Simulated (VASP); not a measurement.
Input:

```
CELL_PARAMETERS angstrom
     -1.68656     1.68656     1.68656
      1.68656    -1.68656     1.68656
      1.68656     1.68656    -1.68656
ATOMIC_POSITIONS crystal
  Rb 0.00000 0.00000 0.00000
```

These are PBE GGA, VASP's PBE PAW potentials (set 64) (plane waves; VASP) values and carry that method's errors. Run with 500 eV cut-off, 15×15×15 Γ-centred mesh, first-order Methfessel-Paxton smearing of 0.10 eV, potentials Rb_sv.

Question: The ions, cell shape and volume at an external pressure of 45.0 GPa are relaxed. Give the cell that the relaxation ends in.

Answer: 
```
CELL_PARAMETERS angstrom
     -1.68816     1.68816     1.68816
      1.68816    -1.68816     1.68816
      1.68816     1.68816    -1.68816
ATOMIC_POSITIONS crystal
  Rb 0.00000 0.00000 0.00000
```
Space group Im-3m (229), at a tolerance of 0.03 Å.

Question: How do energy and volume change from the first to the last step?

Answer: The energy (σ→0) changes by -15.4 meV/atom and the volume by +0.3 %, in 3 ionic steps.

| step | E(σ→0) (eV) | max force (eV/Å) | pressure (GPa) | volume (Å³) |
|---|---|---|---|---|
| 1 | 2.6162 | 0.000 | 45.30 | 19.19 |
| 2 | 2.5880 | 0.000 | 44.72 | 19.29 |
| 3 | 2.6008 | 0.000 | 45.03 | 19.24 |

The crystal is Rb held in the bcc structure, which is hypothetical at this pressure: real rubidium leaves bcc for other phases at much lower pressure. This run relaxes it under an external pressure of 45 GPa. Symmetry was kept, so distortions that lower it aren't found.
